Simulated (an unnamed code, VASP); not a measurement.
# ZnGaAsSe (GaAs/ZnSe(110) interface): VASP beside the unnamed code

Aim: how closely do two programs agree when they are given the same cell, functional and k mesh? Of the first pair: The structure shown is the start of the unnamed-code relaxation below; VASP solves that cell, so the two are compared at the walk's first step.

Program: the unnamed code. Level of theory: plane waves, with VASP 6.6.1 beside it; PBE. Results are calculated unless marked as measured.

### Step 1. Set-up

The cell holds 32 atoms: 8 Ga, 8 As, 8 Zn and 8 Se. Cell: a = 3.997 Å, b = 5.653 Å, c = 32.774 Å, α = 90.0°, β = 90.0°, γ = 90.0°. The structure's axis is c.

### Step 2. The unnamed code: relaxation, PBE

The unnamed code runs on its default PAW (the set named soft_2) files.

The two programs are compared at the cell with which this relaxation starts, whose forces are those of its first step.

File input.yaml:

```yaml
crystal:
  lattice:
    - [3.997274634, 0.0, 0.0]
    - [0.0, 5.653, 0.0]
    - [0.0, 0.0, 32.7735212384]
  atoms:
    - { symbol: Ga, position: [0.0, 0.001737675, 0.0] }
    - { symbol: As, position: [0.5, 0.748262325, 0.0] }
    - { symbol: Ga, position: [0.5, 0.501737675, 0.062524082] }
    - { symbol: As, position: [0.0, 0.248262325, 0.062524082] }
    - { symbol: Ga, position: [0.0, 0.001737675, 0.125048164] }
    - { symbol: As, position: [0.5, 0.748262325, 0.125048164] }
    - { symbol: Ga, position: [0.5, 0.501737675, 0.187572246] }
    - { symbol: As, position: [0.0, 0.248262325, 0.187572246] }
    - { symbol: Ga, position: [0.0, 0.001737675, 0.250096328] }
    - { symbol: As, position: [0.5, 0.748262325, 0.250096328] }
    - { symbol: Ga, position: [0.5, 0.501737675, 0.31262041] }
    - { symbol: As, position: [0.0, 0.248262325, 0.31262041] }
    - { symbol: Ga, position: [0.0, 0.001737675, 0.3751444919] }
    - { symbol: As, position: [0.5, 0.748262325, 0.3751444919] }
    - { symbol: Ga, position: [0.5, 0.501737675, 0.4376685739] }
    - { symbol: As, position: [0.0, 0.248262325, 0.4376685739] }
    - { symbol: Zn, position: [0.0, 0.002104643, 0.5001685739] }
    - { symbol: Se, position: [0.5, 0.747895357, 0.5001685739] }
    - { symbol: Zn, position: [0.5, 0.502104643, 0.5626444919] }
    - { symbol: Se, position: [0.0, 0.247895357, 0.5626444919] }
    - { symbol: Zn, position: [0.0, 0.002104643, 0.62512041] }
    - { symbol: Se, position: [0.5, 0.747895357, 0.62512041] }
    - { symbol: Zn, position: [0.5, 0.502104643, 0.687596328] }
    - { symbol: Se, position: [0.0, 0.247895357, 0.687596328] }
    - { symbol: Zn, position: [0.0, 0.002104643, 0.750072246] }
    - { symbol: Se, position: [0.5, 0.747895357, 0.750072246] }
    - { symbol: Zn, position: [0.5, 0.502104643, 0.812548164] }
    - { symbol: Se, position: [0.0, 0.247895357, 0.812548164] }
    - { symbol: Zn, position: [0.0, 0.002104643, 0.875024082] }
    - { symbol: Se, position: [0.5, 0.747895357, 0.875024082] }
    - { symbol: Zn, position: [0.5, 0.502104643, 0.9375] }
    - { symbol: Se, position: [0.0, 0.247895357, 0.9375] }
hamiltonian:
  xc: pbe
kpoints:
  mp_grid: { grid: [8, 6, 1] }
scf:
  occupations: { method: fermi_dirac, width: 0.01 }
  convergence: { dr2_threshold: 1.0e-09 }
output:
  eigenvalues: true
  write_potential: true
  write_density: true
  volumetric_format: npy
  elf: true
relax:
  cell: { fix: [a, b, alpha, beta, gamma] }
  f_tol: 0.01
  max_steps: 40
checkpoint:
  write: pbe.run
  compress: false
  write_wavefunctions: false
```

Started as:

```sh
> dft run input.yaml --threads 8 --pin off --max-ram 16384MiB --backend cpu --events-out ev --progress --plain --runs-dir out
```

Numbers of over 12 decimals in the logs are rounded to 6 here.

What it wrote:

```text
Engine: dft, x86_64-unknown-linux-gnu
Pseudopotentials: kind: paw
Pseudopotential: Ga, paw, valence charge 13, recommended cutoff 420 eV (normal), Ga.paw
Pseudopotential: As, paw, valence charge 15, recommended cutoff 420 eV (normal), As.paw
Pseudopotential: Zn, paw, valence charge 12, recommended cutoff 420 eV (normal), Zn.paw
Pseudopotential: Se, paw, valence charge 16, recommended cutoff 420 eV (normal), Se.paw
Functional definition: PBE
  parameter kappa = 0.804
  parameter beta = 0.066725
  exchange = pbe_x(kappa = kappa, mu = beta*pi^2/3)
  correlation = pbe_c(beta = beta)
Crystal: 32 atoms, lattice volume = 740.570 Å³
Basis set: ecut = 420 eV, 14515 PW (Γ), exchange–correlation on 54×80×450 points (8 copies of the dense FFT grid, shifted against one another)
Bands: 269, of which v1, the nominal top of the filled ones, is band 224 counted from 1 (223 counted from 0)
Symmetry: 4 space group operations
Space group: Pmn21 (ITA 31), of the structure as read, at distance tolerance 9.0e-5 Å
k-points: 20 of 48 (time reversal used)
Non-local potential: Ga, projectors of the file, l = 0: 2, l = 1: 2, l = 2: 3, l = 3: 1
Non-local potential: As, projectors of the file, l = 0: 2, l = 1: 2, l = 2: 3, l = 3: 1
Non-local potential: Zn, projectors of the file, l = 0: 2, l = 1: 2, l = 2: 3, l = 3: 1
Non-local potential: Se, projectors of the file, l = 0: 2, l = 1: 2, l = 2: 3, l = 3: 1
PAW form: soft (Blöchl's): semilocal exchange-correlation on the pseudo side does not see the compensation charge
PAW one-centre angular grid: Ga, 590 points (default); XC on 64 Gauss nodes
PAW one-centre angular grid: As, 590 points (default); XC on 64 Gauss nodes
PAW one-centre angular grid: Zn, 590 points (default); XC on 64 Gauss nodes
PAW one-centre angular grid: Se, 590 points (default); XC on 64 Gauss nodes
Initial density: superposition of atomic densities (neutral atoms: chi_scale 0, normalization atom), corrected by the library's trained network
Initial wavefunctions: pseudopotential atomic-orbital guess
Functional: x = pbe(κ = 0.804, μ = 0.219515), c = pbe(β = 0.066725)
SCF iter   1: F=—  HF=-139434.792621 eV  |F-HF|=—  |Δ(HF+E_count)|=         —  Δρ=1.47e-3  dr2=3.86e-2  ethr=1.77e-3  ⟨swp⟩=6.0  Hψ=20101  notcnv=0  defer=10
preconditioner: auto → Resta (q_TF=auto, 2.509 Å⁻¹)  ε∞=4.4  [insulator: Δε(μ)=0.282 eV  Ē_g=12.629 eV  σ=0.010 eV  W_gap=1.00  n_scr=208 (ndim 8)  ℏωp=23.2 eV  f_vac=0.109  D(μ)=0.00/eV (n_scr^D=0)  ε∞_Penn≈4.4]
SCF iter   2: F=—  HF=-139434.777748 eV  |F-HF|=—  |Δ(HF+E_count)|=   1.49e-2  Δρ=7.99e-4  dr2=8.06e-3  ethr=8.61e-6  ⟨swp⟩=2.0  Hψ=9194  notcnv=0  defer=786
SCF iter   3: F=—  HF=-139434.776905 eV  |F-HF|=—  |Δ(HF+E_count)|=   8.43e-4  Δρ=3.83e-4  dr2=1.87e-3  ethr=1.80e-6  ⟨swp⟩=2.0  Hψ=9189  notcnv=0  defer=786
SCF iter   4: F=—  HF=-139434.776826 eV  |F-HF|=—  |Δ(HF+E_count)|=   7.93e-5  Δρ=1.55e-4  dr2=3.00e-4  ethr=4.18e-7  ⟨swp⟩=2.0  Hψ=7541  notcnv=0  defer=786
SCF iter   5: F=—  HF=-139434.777028 eV  |F-HF|=—  |Δ(HF+E_count)|=   2.02e-4  Δρ=5.89e-5  dr2=4.83e-5  ethr=6.71e-8  ⟨swp⟩=2.0  Hψ=9074  notcnv=0  defer=786
SCF iter   6: F=—  HF=-139434.777051 eV  |F-HF|=—  |Δ(HF+E_count)|=   2.25e-5  Δρ=4.54e-5  dr2=1.30e-5  ethr=1.08e-8  ⟨swp⟩=2.0  Hψ=9074  notcnv=0  defer=786
SCF iter   7: F=—  HF=-139434.776987 eV  |F-HF|=—  |Δ(HF+E_count)|=   6.33e-5  Δρ=1.35e-5  dr2=9.76e-7  ethr=2.89e-9  ⟨swp⟩=2.0  Hψ=7900  notcnv=0  defer=786
SCF iter   8: F=—  HF=-139434.776988 eV  |F-HF|=—  |Δ(HF+E_count)|=   9.41e-7  Δρ=5.61e-6  dr2=2.09e-7  ethr=2.18e-10  ⟨swp⟩=2.0  Hψ=8674  notcnv=0  defer=786
SCF iter   9: F=—  HF=-139434.776989 eV  |F-HF|=—  |Δ(HF+E_count)|=   3.23e-7  Δρ=1.66e-6  dr2=3.99e-8  ethr=4.68e-11  ⟨swp⟩=2.0  Hψ=7515  notcnv=0  defer=786
SCF iter  10: F=—  HF=-139434.776989 eV  |F-HF|=—  |Δ(HF+E_count)|=   4.62e-8  Δρ=6.60e-7  dr2=3.46e-9  ethr=8.90e-12  ⟨swp⟩=2.0  Hψ=9074  notcnv=0  defer=786
SCF iter  11: F=-139434.776989 eV  HF=-139434.776989 eV  |F-HF|=4.07e-10  |Δ(HF+E_count)|=   7.39e-9  Δρ=2.77e-7  dr2=6.13e-10  ethr=1.00e-12  ⟨swp⟩=10.8  Hψ=35700  notcnv=0
SCF 1 converged in 11 iterations: F = -139434.776989 eV  dr2 = 6.13e-10
  greatest PAW one-centre occupation: 1.000 electrons in one spin orbital (limit 2), on the Se atom at site 31 (counted from 0), in its partial waves of l = 2
relax step   1: F+E_penalty+E_count = -139434.77698863 eV  Δ(F+E_penalty+E_count) = +0.000e0 eV  max|allowed force component| = 3.920e-1 eV/Å  Δτ_max = 0.0000 Å  P = +1.337 GPa  Ω = 740.570 Å³  fix = [a, b, alpha, beta, gamma]  reactions: a +2.258, b +1.662 GPa  (11 SCF iters, accepted)
Crystal: 32 atoms, lattice volume = 741.115 Å³
Basis set: ecut = 420 eV, 14523 PW (Γ), exchange–correlation on 54×80×450 points (8 copies of the dense FFT grid, shifted against one another)
Initial density: handed on by an earlier stage of this run
[...]
k-point 2: bands = [... 220 lower, 6.7215, 6.7314, 6.7325, 6.7760, 8.9481, 8.9599, 9.3150, 9.3265, ... 41 higher]
  k-point 19: bands = [... 220 lower, 6.2071, 6.2071, 6.4120, 6.4120, 8.6477, 8.6477, 9.5304, 9.5304, ... 41 higher]
--- Relaxed structure (4 steps of the walk, 4 accepted, 1 SCFs on fresh bases) ---
  F+E_penalty+E_count = -139434.85892460 eV   max|allowed force component| = 5.500e-3 eV/Å   (the final SCF, on the basis selected at the relaxed cell)
  cell:  # Å, volume = 741.1258 Å³
    - [3.997274634, 0, 0]
    - [0, 5.653, 0]
    - [0, 0, 32.798120]
  atoms:
    - { symbol: Ga, position: [-9.31604918130846e-19, 0.00190919, 0.00213563] }
    - { symbol: As, position: [0.500000, 0.753209, -0.00061729] }
    - { symbol: Ga, position: [0.500000, 0.517090, 0.062575] }
    - { symbol: As, position: [3.4604723060623965e-18, 0.263075, 0.062586] }
    - { symbol: Ga, position: [3.0926843965041432e-18, 0.014743, 0.124983] }
    - { symbol: As, position: [0.500000, 0.761244, 0.125281] }
    - { symbol: Ga, position: [0.500000, 0.514890, 0.187739] }
    - { symbol: As, position: [3.155970455479935e-18, 0.261452, 0.187463] }
    - { symbol: Ga, position: [3.1734713629321422e-18, 0.014890, 0.249930] }
    - { symbol: As, position: [0.500000, 0.761452, 0.250205] }
    - { symbol: Ga, position: [0.500000, 0.514743, 0.312686] }
    - { symbol: As, position: [3.1632140001204476e-18, 0.261244, 0.312388] }
    - { symbol: Ga, position: [3.63887558754463e-18, 0.017090, 0.375093] }
    - { symbol: As, position: [0.500000, 0.763075, 0.375083] }
    - { symbol: Ga, position: [0.500000, 0.501909, 0.435533] }
    - { symbol: As, position: [8.840255901480908e-19, 0.253209, 0.438286] }
    - { symbol: Zn, position: [4.361086165028486e-19, 0.0010639, 0.498672] }
    - { symbol: Se, position: [0.500000, 0.740284, 0.500393] }
    - { symbol: Zn, position: [0.500000, 0.487552, 0.562678] }
    - { symbol: Se, position: [-3.3245021432367745e-18, 0.234259, 0.562893] }
    - { symbol: Zn, position: [-3.099803371160814e-18, -0.010612, 0.625351] }
    - { symbol: Se, position: [0.500000, 0.735193, 0.624977] }
    - { symbol: Zn, position: [0.500000, 0.489425, 0.687456] }
    - { symbol: Se, position: [-3.0554661529978898e-18, 0.235223, 0.687752] }
    - { symbol: Zn, position: [-3.049998544286112e-18, -0.010575, 0.750213] }
    - { symbol: Se, position: [0.500000, 0.735223, 0.749917] }
    - { symbol: Zn, position: [0.500000, 0.489388, 0.812318] }
    - { symbol: Se, position: [-3.0570051723525233e-18, 0.235193, 0.812692] }
    - { symbol: Zn, position: [-3.4121066139560523e-18, -0.012448, 0.874991] }
    - { symbol: Se, position: [0.500000, 0.734259, 0.874776] }
    - { symbol: Zn, position: [0.500000, 0.501064, 0.938997] }
    - { symbol: Se, position: [-1.6906751280183733e-18, 0.240284, 0.937276] }
```

Elapsed: 10 min, on 8 threads of Intel Xeon at 2.70GHz, shared host; peak memory 8.2 GiB.

### Step 3. VASP: single point, PBE, start cell, pair 1

The same cell, functional, mesh and smearing now go to VASP, with its own data sets.

Lines of VASP's logs that name or quote its potential files are left out.

File INCAR:

```
SYSTEM = ZnGaAsSe
PREC = Accurate
ENCUT = 400
EDIFF = 1E-06
NELM = 120
ISMEAR = -1
SIGMA = 0.01
LREAL = Auto
ALGO = Normal
GGA = PE
NBANDS = 168
LORBIT = 11
LWAVE = .FALSE.
LCHARG = .FALSE.
ISIF = 2
LASPH = .TRUE.
GGA_COMPAT = .FALSE.
EFERMI = MIDGAP
KPAR = 4
```

File POSCAR:

```
ZnGaAsSe
1.0
    3.9972750000      0.0000000000      0.0000000000
    0.0000000000      5.6530000000      0.0000000000
    0.0000000000      0.0000000000     32.7735210000
Ga As Zn Se
8 8 8 8
Direct
    0.9999999374      0.0017376614      1.0000000000
    0.4999999374      0.5017376614      0.0625240724
    0.9999999374      0.0017376614      0.1250481600
    0.4999999374      0.5017376614      0.1875722477
    0.9999999374      0.0017376614      0.2500963201
    0.4999999374      0.5017376614      0.3126204078
    0.9999999374      0.0017376614      0.3751444955
    0.4999999374      0.5017376614      0.4376685679
    0.4999999374      0.7482623386      1.0000000000
    0.9999999374      0.2482623386      0.0625240724
    0.4999999374      0.7482623386      0.1250481600
    0.9999999374      0.2482623386      0.1875722477
    0.4999999374      0.7482623386      0.2500963201
    0.9999999374      0.2482623386      0.3126204078
    0.4999999374      0.7482623386      0.3751444955
    0.9999999374      0.2482623386      0.4376685679
    0.9999999374      0.0021047232      0.5001685660
    0.4999999374      0.5021047232      0.5626444897
    0.9999999374      0.0021047232      0.6251203982
    0.4999999374      0.5021047232      0.6875963220
    0.9999999374      0.0021047232      0.7500722458
    0.4999999374      0.5021047232      0.8125481696
    0.9999999374      0.0021047232      0.8750240781
    0.4999999374      0.5021047232      0.9375000019
    0.4999999374      0.7478952768      0.5001685660
    0.9999999374      0.2478952768      0.5626444897
    0.4999999374      0.7478952768      0.6251203982
    0.9999999374      0.2478952768      0.6875963220
    0.4999999374      0.7478952768      0.7500722458
    0.9999999374      0.2478952768      0.8125481696
    0.4999999374      0.7478952768      0.8750240781
    0.9999999374      0.2478952768      0.9375000019
```

File KPOINTS:

```
Automatic mesh
0
Gamma
8 6 1
0 0 0
```

PAW data sets: Ga_d, As, Zn and Se (PBE family, release 64).

Started as:

```sh
> mpirun -np 4 vasp_std
```

What it wrote:

```text
[banner, memory and clock lines left out]
running    4 mpi-ranks, on    1 nodes
[...]
LDA part: xc-table for (Slater+PW92), standard interpolation
 POSCAR, INCAR and KPOINTS ok, starting setup
[...]
entering main loop
       N       E                     dE             d eps       ncg     rms          rms(c)
DAV:   1     0.300924616389E+04    0.30092E+04   -0.10105E+05  6864   0.189E+03
DAV:   2     0.576033013004E+03   -0.24332E+04   -0.23607E+04  6840   0.551E+02
DAV:   3    -0.499059834028E+02   -0.62594E+03   -0.59008E+03  8248   0.210E+02
DAV:   4    -0.112710056410E+03   -0.62804E+02   -0.61489E+02  7544   0.643E+01
[...]
DAV:  16    -0.114046472225E+03   -0.14739E-04   -0.70046E-05  7872   0.630E-02    0.775E-03
DAV:  17    -0.114046473263E+03   -0.10380E-05   -0.17586E-05  7544   0.398E-02    0.566E-03
DAV:  18    -0.114046473188E+03    0.74375E-07   -0.30837E-06  5832   0.138E-02
   1 F= -.11404647E+03 E0= -.11404647E+03  d E =-.413441E-08
```

From OUTCAR (step 3):

```text
  Total       10.4970629      7.6631498      0.3321541      0.0000000      0.0000000      0.0000000
  in kB       22.7097455     16.5787499      0.7185948      0.0000000      0.0000000      0.0000000
  external PRESSURE =      13.3356967 kB  Pullay stress =       0.0000000 kB

 POSITION                                       TOTAL-FORCE (eV/Angst)
 -----------------------------------------------------------------------------------
      3.99727      0.00982      0.00000         0.000000     -0.327608      0.394549
      1.99864      2.83632      2.04913         0.000000      0.113772      0.020543
      3.99727      0.00982      4.09827         0.000000     -0.054862      0.026226
      1.99864      2.83632      6.14740         0.000000      0.013545     -0.007430
      3.99727      0.00982      8.19654         0.000000      0.013545      0.007430
      1.99864      2.83632     10.24567         0.000000     -0.054862     -0.026226
      3.99727      0.00982     12.29481         0.000000      0.113772     -0.020543
      1.99864      2.83632     14.34394         0.000000     -0.327608     -0.394549
      1.99864      4.22993      0.00000         0.000000      0.010024     -0.325733
      3.99727      1.40343      2.04913         0.000000      0.136946     -0.114615
      1.99864      4.22993      4.09827         0.000000     -0.005492      0.034271
      3.99727      1.40343      6.14740         0.000000      0.010967     -0.027407
      1.99864      4.22993      8.19654         0.000000      0.010967      0.027407
      3.99727      1.40343     10.24567         0.000000     -0.005492     -0.034271
[...]
-----------------------------------------------------------------------------------
    total drift:                                0.001179     -0.026161     -0.001362

  FREE ENERGIE OF THE ION-ELECTRON SYSTEM (eV)
  ---------------------------------------------------
  free  energy   TOTEN  =      -114.0464731882 eV

  energy  without entropy=     -114.0464731840  energy(sigma->0) =     -114.04647319

[... 3 further parts left out ...]
[key lines of the parts left out:]
E-fermi :   3.2089
```

The run ends at a pressure of 1.33 GPa, with forces up to 0.51 eV/Å.

### Step 4. Side by side

Known differences besides the potentials themselves: the data sets hold 448 valence electrons in the unnamed code (on its default PAW (the set named soft_2) files) and 288 in VASP; the cutoff is 420 eV in the unnamed code and 400 eV in VASP (PREC = Accurate, projectors in real space). Total energies have different zeros and are not compared.

Forces on 8 of the 32 atoms, those with the largest forces and the largest differences (eV/Å; atoms numbered as in POSCAR):

```csv
atom,"unnamed code x, y, z","VASP x, y, z"
Ga1,"0.000, -0.328, 0.392","0.000, -0.328, 0.395"
Ga8,"0.000, -0.328, -0.392","0.000, -0.328, -0.395"
As9,"0.000, 0.010, -0.324","0.000, 0.010, -0.326"
As16,"0.000, 0.010, 0.324","0.000, 0.010, 0.326"
Zn17,"0.000, 0.303, -0.310","0.000, 0.307, -0.314"
Zn24,"0.000, 0.303, 0.310","0.000, 0.307, 0.314"
Se25,"0.000, -0.075, 0.222","0.000, -0.077, 0.222"
Se28,"0.000, 0.001, 0.017","0.000, -0.001, 0.013"
```

The forces differ by 1.7 meV/Å r.m.s., which is 1.4 % of the r.m.s. force of 0.120 eV/Å (both taken over all components).

### Step 5. The unnamed code: relaxation, PBE

This run makes the geometry at which the two programs are then compared.

The structure compared here is the end of the unnamed-code relaxation.

This is the run of step 2 again, met here at its other cell.

(Continued in part 2 of 2.)

[Lines on the potential files, build, host, timing and source positions are cut from VASP's logs without a mark.]

[Logs are printed without paths, hosts, clocks, repeated set-up lines and the standing remarks that a program may print on its own settings, such as how far it seeks lower states.]

[Hosts, paths, dates, database ids (printed as entryN), source tags and the programs' standing remarks are cut or masked in the printed files.]

[VASP runs that did not converge can be left out without a line of their own.]
